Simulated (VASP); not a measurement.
# Zr3Sn (P1) in VASP: single point with PBE

Aim: the single point of Zr3Sn with PBE.

Program: VASP 6.6.1. These are calculated values, not measurements. Logs are shortened: lines on timing, memory, paths and dates and some standing lists are left out, and cuts for length are marked.

## Step 1: The cell of the first run

The typed cell holds 8 atoms: a = 5.680 Å, b = 5.677 Å, c = 5.683 Å, α = 90.01°, β = 89.94°, γ = 89.97°.

## Step 2: Single point, PBE

The input, POSCAR:

```
Zr3Sn
1.0
    5.6803157600      0.0014843000      0.0027835700
    0.0014843000      5.6767738600     -0.0006117200
    0.0027835700     -0.0006117200      5.6828010500
Sn Zr
2 6
Direct
    0.9766290000      0.9637220000      0.0263050000
    0.5104300000      0.4773420000      0.5292860000
    0.2693150000      0.0227740000      0.5033940000
    0.4880100000      0.7652730000      0.0046130000
    0.7439600000      0.0210700000      0.4332950000
    0.5121100000      0.2618010000      0.9927440000
    0.0084910000      0.4874310000      0.7393240000
    0.9833260000      0.5293750000      0.2369250000
```

The input, INCAR.step1:

```
PREC = Accurate
ENCUT = 520
EDIFF = 1E-6
ISMEAR = -1
SIGMA = 0.1
LREAL = F
LASPH = T
NELM = 100
ALGO = Normal
ISIF = 2
LWAVE = F
LCHARG = T
LMAXMIX = 4
GGA = PE
NBANDS = 60
```

The input, KPOINTS.step1:

```
Automatic mesh
0
Gamma
  3 3 3
  0.5 0 0.5
```

The input, INCAR.step2:

```
PREC = Accurate
ENCUT = 520
EDIFF = 1E-6
ISMEAR = -5
SIGMA = 0.1
LREAL = F
LASPH = T
NELM = 100
ALGO = Normal
ISIF = 2
LWAVE = F
LCHARG = F
LMAXMIX = 4
GGA = PE
LORBIT = 11
NEDOS = 2001
ICHARG = 11
```

The input, KPOINTS.step2:

```
regular mesh
0
Gamma
  5 5 5
```

Potentials or basis: VASP PAW PBE potentials, release 64 (Sn_d, Zr_sv).

Command:

```sh
cat potpaw_PBE.64/Sn_d/POTCAR potpaw_PBE.64/Zr_sv/POTCAR > POTCAR
cp INCAR.step1 INCAR
cp KPOINTS.step1 KPOINTS
mpirun -np 1 vasp_std > vasp.out
cp INCAR.step2 INCAR
cp KPOINTS.step2 KPOINTS
mpirun -np 1 vasp_std > vasp.out
```

OUTCAR:

```text
PREC = Accurate
   ENCUT = 520
   EDIFF = 1E-6
   ISMEAR = -5
   LREAL = F
   LASPH = T
   NELM = 100
   ISIF = 2
   GGA = PE
   LORBIT = 11
   ICHARG = 11

 ion  position               nearest neighbor table
   1  0.977  0.964  0.026-   5 2.68   8 2.74   4 3.00   4 3.12   6 3.14   7 3.16   3 3.20   7 3.40
                             3 3.42   8 3.43   6 3.49   5 3.64
   2  0.510  0.477  0.529-   6 2.90   3 2.93   5 2.96   7 3.07   7 3.09   4 3.16   8 3.17   6 3.29
                             3 3.39   4 3.40   5 3.40   8 3.44
   3  0.269  0.023  0.503-   5 2.73   2 2.93   5 3.01   1 3.20   7 3.31   2 3.39   6 3.39   1 3.42
                             4 3.42   4 3.44   6 3.49   8 3.58   8 3.63   7 3.64
   4  0.488  0.765  0.005-   6 2.82   6 2.86   1 3.00   1 3.12   2 3.16   5 3.19   8 3.38   2 3.40
                             3 3.42   8 3.43   3 3.44   7 3.49   7 3.67   5 3.84
   5  0.744  0.021  0.433-   1 2.68   3 2.73   2 2.96   3 3.01   6 3.14   4 3.19   8 3.30   8 3.38
                             2 3.40   7 3.51   1 3.64   6 3.70   7 3.80   4 3.84
   6  0.512  0.262  0.993-   4 2.82   4 2.86   2 2.90   1 3.14   5 3.14   2 3.29   8 3.38   3 3.39
                             7 3.41   7 3.45   1 3.49   3 3.49   8 3.64   5 3.70
   7  0.008  0.487  0.739-   8 2.84   8 2.87   2 3.07   2 3.09   1 3.16   3 3.31   1 3.40   6 3.41
                             6 3.45   4 3.49   5 3.51   3 3.64   4 3.67   5 3.80
   8  0.983  0.529  0.237-   1 2.74   7 2.84   7 2.87   2 3.17   5 3.30   6 3.38   5 3.38   4 3.38
                             1 3.43   4 3.43   2 3.44   3 3.58   3 3.63   6 3.64

  LATTYP: Found a triclinic cell.
 ALAT       =     5.6828017647
 B/A-ratio  =     1.4132115086
 C/A-ratio  =     1.7319289600
 COS(alpha) =     0.0000561524
 COS(beta)  =     0.5778322216
 COS(gamma) =     0.7069151286

  Lattice vectors:

 A1 = (  -0.0027835700,   0.0006117200,  -5.6828010500)
 A2 = (   5.6775321900,   0.0020960200,  -5.6800174800)
 A3 = (  -5.6845836300,  -5.6776464400,  -5.6849729000)

Analysis of symmetry for initial positions (statically):
=====================================================================
 Subroutine PRICEL returns:
 Original cell was already a primitive cell.

 Routine SETGRP: Setting up the symmetry group for a
 triclinic supercell.

 Subroutine GETGRP returns: Found  1 space group operations
 (whereof  1 operations were pure point group operations)
 out of a pool of  2 trial point group operations.

The static configuration has the point symmetry C_1 .

Analysis of symmetry for dynamics (positions and initial velocities):
=====================================================================
 Subroutine PRICEL returns:
 Original cell was already a primitive cell.

 Routine SETGRP: Setting up the symmetry group for a
 triclinic supercell.

 Subroutine GETGRP returns: Found  1 space group operations
 (whereof  1 operations were pure point group operations)
 out of a pool of  2 trial point group operations.

The dynamic configuration has the point symmetry C_1 .

 Subroutine INISYM returns: Found  1 space group operations
 (whereof  1 operations are pure point group operations),
 and found     1 'primitive' translations

----------------------------------------------------------------------------------------

                                     Primitive cell

  volume of cell :     183.2468

  direct lattice vectors                    reciprocal lattice vectors
     5.680315760  0.001484300  0.002783570     0.176046606 -0.000046040 -0.000086237
     0.001484300  5.676773860 -0.000611720    -0.000046040  0.176156406  0.000018985
     0.002783570 -0.000611720  5.682801050    -0.000086237  0.000018985  0.175969604

  length of vectors
     5.680316636  5.676774087  5.682801765     0.176046633  0.176156413  0.175969626

  position of ions in fractional coordinates (direct lattice)
     0.976629000  0.963722000  0.026305000
     0.510430000  0.477342000  0.529286000
     0.269315000  0.022774000  0.503394000
     0.488010000  0.765273000  0.004613000
     0.743960000  0.021070000  0.433295000
     0.512110000  0.261801000  0.992744000
     0.008491000  0.487431000  0.739324000
     0.983326000  0.529375000  0.236925000

  ion indices of the primitive-cell ions
   primitive index   ion index
                 1           1
                 2           2
                 3           3
                 4           4
                 5           5
                 6           6
                 7           7
                 8           8

----------------------------------------------------------------------------------------

 KPOINTS: regular mesh

Automatic generation of k-mesh.
 Grid dimensions read from file:
 generate k-points for:    5    5    5

 Generating k-lattice:

  Cartesian coordinates                     Fractional coordinates (reciprocal lattice)
     0.035209321 -0.000009208 -0.000017247     0.200000000  0.000000000  0.000000000
    -0.000009208  0.035231281  0.000003797     0.000000000  0.200000000 -0.000000000
    -0.000017247  0.000003797  0.035193921     0.000000000 -0.000000000  0.200000000

  Length of vectors
     0.035209327  0.035231283  0.035193925

  Shift w.r.t. Gamma in fractional coordinates (k-lattice)
     0.000000000  0.000000000  0.000000000

 TETIRR: Found    372 inequivalent tetrahedra from      750

 Subroutine IBZKPT returns following result:
 ===========================================

 Found     63 irreducible k-points:

 Following reciprocal coordinates:
            Coordinates               Weight
  0.000000  0.000000  0.000000      1.000000
  0.200000  0.000000 -0.000000      2.000000
  0.400000 -0.000000  0.000000      2.000000
  0.000000  0.200000  0.000000      2.000000
  0.200000  0.200000  0.000000      2.000000
  0.400000  0.200000  0.000000      2.000000
[... 16 lines left out ...]
 -0.200000  0.200000  0.200000      2.000000
  0.000000  0.400000  0.200000      2.000000
 [... further k-points ...]
   k-points           NKPTS =     63   k-points in BZ     NKDIM =     63   number of bands    NBANDS=     60
   number of dos      NEDOS =   2001   number of ions     NIONS =      8
   total plane-waves  NPLWV =  74088
   dimension x,y,z NGX =    42 NGY =   42 NGZ =   42
   dimension x,y,z NGXF=    84 NGYF=   84 NGZF=   84
   ions per type =               2   6
   NGX,Y,Z   is equivalent  to a cutoff of  12.29, 12.30, 12.29 a.u.
   NGXF,Y,Z  is equivalent  to a cutoff of  24.58, 24.60, 24.57 a.u.
 SYSTEM =  unknown system
   PREC   = accura    normal or accurate (medium, high low for compatibility)
   ISTART =      0    job   : 0-new  1-cont  2-samecut
   ICHARG =     11    charge: 1-file 2-atom 10-const
   ISPIN  =      1    spin polarized calculation?
   LNONCOLLINEAR =      F non collinear calculations
   LSORBIT =      F    spin-orbit coupling
   LASPH  =      T    aspherical Exc in radial PAW
   ENCUT  =  520.0 eV  38.22 Ry    6.18 a.u.  10.56 10.56 10.57*2*pi/ulx,y,z
   NELM   =    100;   NELMIN=  2; NELMDL=  0     # of ELM steps
   EDIFF  = 0.1E-05   stopping-criterion for ELM
   LREAL  =      F    real-space projection
[... 7 lines left out ...]
   TEBEG  =    0.0;   TEEND  =   0.0 temperature during run
   PSTRESS=    0.0 pullay stress
   NELECT =     100.0000    total number of electrons
   NUPDOWN=      -1.0000    fix difference up-down
   EMIN   =  10.00;   EMAX   =-10.00  energy-range for DOS
   EFERMI =   0.00;   METHOD = LEGACY
   ISMEAR =    -5;   SIGMA  =   0.10  broadening in eV -4-tet -1-fermi 0-gaus
   EFERMI_NEDOS =   21; number of points for ismear=-14 and -15
   IALGO  =     38    algorithm
   IMIX   =      4    mixing-type and parameters
     AMIX     =   0.40;   BMIX     =  1.00
     AMIX_MAG =   1.60;   BMIX_MAG =  1.00
  volume/ion in A,a.u.               =      22.91       154.58
  Fermi-wavevector in a.u.,A,eV,Ry     =   1.337815  2.528104 24.351010  1.789749
  Thomas-Fermi vector in A             =   2.466334
   LORBIT       =     11    0 simple, 1 ext, 2 COOP (PROOUT), +10 PAW based schemes
   GGA     = PE    functional components
   LHFCALC =     F    Hartree Fock is set to
   AEXX    =    0.0000 exact exchange contribution
   IVDW    =     0    specifies the selected vdW correction
   LEPSILON=     F    determine dielectric tensor
   LRPA    =     F    only Hartree local field effects (RPA)
 non-spin polarized calculation
 Fermi weights with tetrahedron method with Bloechl corrections
  energy-cutoff  :      520.00
  volume of cell :      183.25
 maximum number of plane-waves:      4956
 NGX is ok and might be reduce to    42

 number of electron     100.0000010 magnetization

 Free energy of the ion-electron system (eV)
  ---------------------------------------------------
  ext. energy  EPLUGINS =         0.00000000
  ---------------------------------------------------
  free energy    TOTEN  =       -60.16941228 eV

  energy without entropy =      -60.16941228  energy(sigma->0) =      -60.16941228

 E-fermi :   9.2286     XC(G=0): -11.1246

 val. band max:        9.2419811067   @ k =   0.2000   0.4000   0.4000
 cond. band min:       9.1792107871   @ k =   0.0000   0.4000   0.0000
 fundamental gap:     -0.0627703197
 Fermi energy:         9.2285524274

 k-point     1 :       0.0000    0.0000    0.0000
  band No.  band energies     occupation
      1     -39.4767      2.00000
      2     -39.4317      2.00000
      3     -39.3970      2.00000
      4     -39.2175      2.00000
      5     -39.2157      2.00000
      6     -39.1475      2.00000
[... 52 lines left out ...]
     59      12.3605      0.00000
     60      12.7245      0.00000

 k-point     2 :       0.2000    0.0000   -0.0000
  band No.  band energies     occupation
      1     -39.4727      2.00000
      2     -39.4292      2.00000
      3     -39.3955      2.00000
      4     -39.2187      2.00000
      5     -39.2151      2.00000
      6     -39.1554      2.00000
[... 52 lines left out ...]
     59      12.1633      0.00000
     60      12.4085      0.00000

 k-point     3 :       0.4000   -0.0000    0.0000
  band No.  band energies     occupation
      1     -39.4664      2.00000
      2     -39.4265      2.00000
      3     -39.3905      2.00000
      4     -39.2206      2.00000
      5     -39.2146      2.00000
      6     -39.1690      2.00000
[... 1312 lines left out ...]
     59      11.8895      0.00000
     60      12.1061      0.00000

 k-point    24 :       0.0000    0.4000    0.2000
  band No.  band energies     occupation
      1     -39.4564      2.00000
      2     -39.4332      2.00000
      3     -39.3571      2.00000
      4     -39.2691      2.00000
      5     -39.2243      2.00000
      6     -39.1484      2.00000
[... 52 lines left out ...]
     59      11.7458      0.00000
     60      11.8451      0.00000

 [... further k-points ...]
[... 5 lines left out ...]
  --------------------------------------------------------------------------------------
  -------------------------------------------------------------------------------------
  Total        0.7194835      3.0627850      3.1670482     -0.0593919     -1.0266574     -2.7796493
  in kB        6.2906432     26.7787748     27.6903774     -0.5192795     -8.9763492    -24.3032411
  external PRESSURE =      20.2532651 kB  Pullay stress =       0.0000000 kB

 VOLUME and BASIS-vectors are now :
 -----------------------------------------------------------------------------
  energy-cutoff  :      520.00
  volume of cell :      183.25
      direct lattice vectors                 reciprocal lattice vectors
     5.680315760  0.001484300  0.002783570     0.176046606 -0.000046040 -0.000086237
     0.001484300  5.676773860 -0.000611720    -0.000046040  0.176156406  0.000018985
     0.002783570 -0.000611720  5.682801050    -0.000086237  0.000018985  0.175969604

 POSITION                                       TOTAL-FORCE (eV/Angst)
 -----------------------------------------------------------------------------------
      5.54906      5.47227      0.15162         1.603412      1.949942     -2.965101
      2.90159      2.71020      3.00896        -0.251110      1.706563     -1.196835
      1.53123      0.12937      2.86142        -1.528556     -0.924202      0.211095
      2.77320      4.34500      0.02711        -0.225231     -0.302158     -0.085027
      4.22717      0.12045      2.46439         0.273388     -0.523963      2.822260
      2.91210      1.48634      5.64283        -0.410201      0.002537      0.485544
      0.05101      2.76660      4.20116         0.077527     -0.090760      0.119695
      5.58705      3.00646      1.34881         0.460771     -1.817958      0.608370
 -----------------------------------------------------------------------------------
    total drift:                               -0.001572      0.001420      0.000632

  FREE ENERGIE OF THE ION-ELECTRON SYSTEM (eV)
  ---------------------------------------------------
  free  energy   TOTEN  =       -60.1694122764 eV

  energy  without entropy=      -60.1694122764  energy(sigma->0) =      -60.16941228

 total charge

# of ion       s       p       d       tot
------------------------------------------
    1        1.127   1.385  10.007  12.519
    2        1.106   1.365   9.994  12.465
    3        2.194   5.953   1.703   9.851
    4        2.197   5.957   1.697   9.851
    5        2.204   5.963   1.779   9.946
    6        2.199   5.959   1.711   9.869
    7        2.192   5.954   1.683   9.829
    8        2.199   5.958   1.734   9.890
--------------------------------------------------
tot         15.418  38.494  30.308  84.220
```

It took 17 min on 1 thread of Intel Xeon Platinum 8259CL at 2.50GHz (Skylake/Cascade Lake), shared host; peak memory 0.6 GiB.

What came out:

```yaml
Valence_electrons_inside_the_program's_atomic_spheres: Sn 12.52, 12.46; Zr 9.85, 9.95, 9.87, 9.83, 9.89 (each value once)
```

Levels at points of the mesh, in eV from the Fermi level:
| k point | band 46 | band 47 | band 48 | band 49 | band 50 | band 51 | band 52 | band 53 | band 54 | band 55 |
| --- | --- | --- | --- | --- | --- | --- | --- | --- | --- | --- |
| (0.00, 0.00, 0.00) | -1.39 | -1.27 | -1.15 | -0.64 | -0.15 | 0.00 | 0.07 | 0.50 | 0.70 | 1.25 |

Caveat: the k points lie up to 0.37 Å⁻¹ apart; spin-orbit coupling is left out, which moves the levels of the heavy elements; tetrahedron occupations give inexact forces and stress in metals.
